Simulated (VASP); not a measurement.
Here is a VASP 6.6.1 calculation.

File INCAR:

```
ALGO = Normal
EDIFF = 1E-6
ENCUT = 520
ISIF = 2
ISMEAR = -1
LASPH = True
LCHARG = False
LMIXTAU = True
LREAL = False
LWAVE = False
METAGGA = R2SCAN
NBANDS = 15
NELM = 60
PREC = Accurate
SIGMA = 0.05
```

The input KPOINTS:

```
k-points
0
Gamma
  8 8 8
```

The input POSCAR:

```
TlB
1.0
    0.0000000000      2.9122838200      2.9122838200
    2.9122838200      0.0000000000      2.9122838200
    2.9122838200      2.9122838200      0.0000000000
Tl B
1 1
Direct
    0.7500000000      0.7500000000      0.7500000000
    0.0000000000      0.0000000000      0.0000000000
```

Potentials or basis: VASP PAW PBE potentials, release 64 (Tl_d, B).

Launch:

```console
$ cat potpaw_PBE.64/Tl_d/POTCAR potpaw_PBE.64/B/POTCAR > POTCAR
$ mpirun -np 1 vasp_std > vasp.out
```

Predict the pressure.

-7.8 GPa.

What does it give for the band gap on the k mesh?

None (metal or under the smearing width).

Caveat: the PAW data sets were made with another functional, which shifts forces and pressure a little. The run has no spin-orbit coupling, so splittings on Tl are missing.

Time and hardware: the r2SCAN single point behind this (2 atoms in its input) needed 54 s of wall time on one MPI rank of Intel Xeon Platinum 8375C (Ice Lake). The host was shared with other jobs.
